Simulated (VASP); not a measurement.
VASP runs on TiPt₃ (space group Pm-3m) share one base input (PBE GGA, plane waves, VASP's PBE PAW potentials (set 64)) and change the settings named in each case.

KPOINTS:
```
Automatic mesh
0
Gamma
11 11 11
0 0 0
```

POSCAR:
```
TiPt3
4.0006660
  1.0000000000   0.0000000000   0.0000000000
  0.0000000000   1.0000000000   0.0000000000
  0.0000000000   0.0000000000   1.0000000000
Ti Pt
1 3
direct
  0.0000000000   0.0000000000   0.0000000000
  0.5000000000   0.5000000000   0.0000000000
  0.0000000000   0.5000000000   0.5000000000
  0.5000000000   0.0000000000   0.5000000000
```

INCAR:
```
SYSTEM = TiPt3
PREC = Accurate
ENCUT = 300
EDIFF = 1E-6
NELM = 100
ALGO = Normal
LREAL = .FALSE.
LASPH = .TRUE.
ISMEAR = 0
SIGMA = 0.136
GGA = PE
LMAXMIX = 6
LWAVE = .FALSE.
LCHARG = .FALSE.
ISIF = 2
```

POTCAR, in this order: Ti_sv Pt (PBE.64 set). Program: vasp_std.

```
change                                                                                                                                      E (eV/atom)  P (GPa)  −TS (eV)
------------------------------------------------------------------------------------------------------------------------------------------  -----------  -------  --------
base run                                                                                                                                        -7.3721    -9.25   -0.0103
GGA = PS                                                                                                                                        -8.1261   -17.53   -0.0102
GGA_COMPAT = .FALSE., LNONCOLLINEAR = .TRUE., LSORBIT = .TRUE., MAGMOM = 0.0 0.0 0.0 0.0 0.0 0.0 0.0 0.0 0.0 0.0 0.0 0.0, program vasp_ncl      -7.6405    -9.19   -0.0098
KPOINTS 4×4×4 Γ-centred mesh                                                                                                                    -7.3720    -9.47   -0.0190
```
 Energies of different potentials or functionals have different zeros.

The structure comes from a computed database's TiPt3 entry; how it stands against other phases isn't given here. The cell was not relaxed at this level.
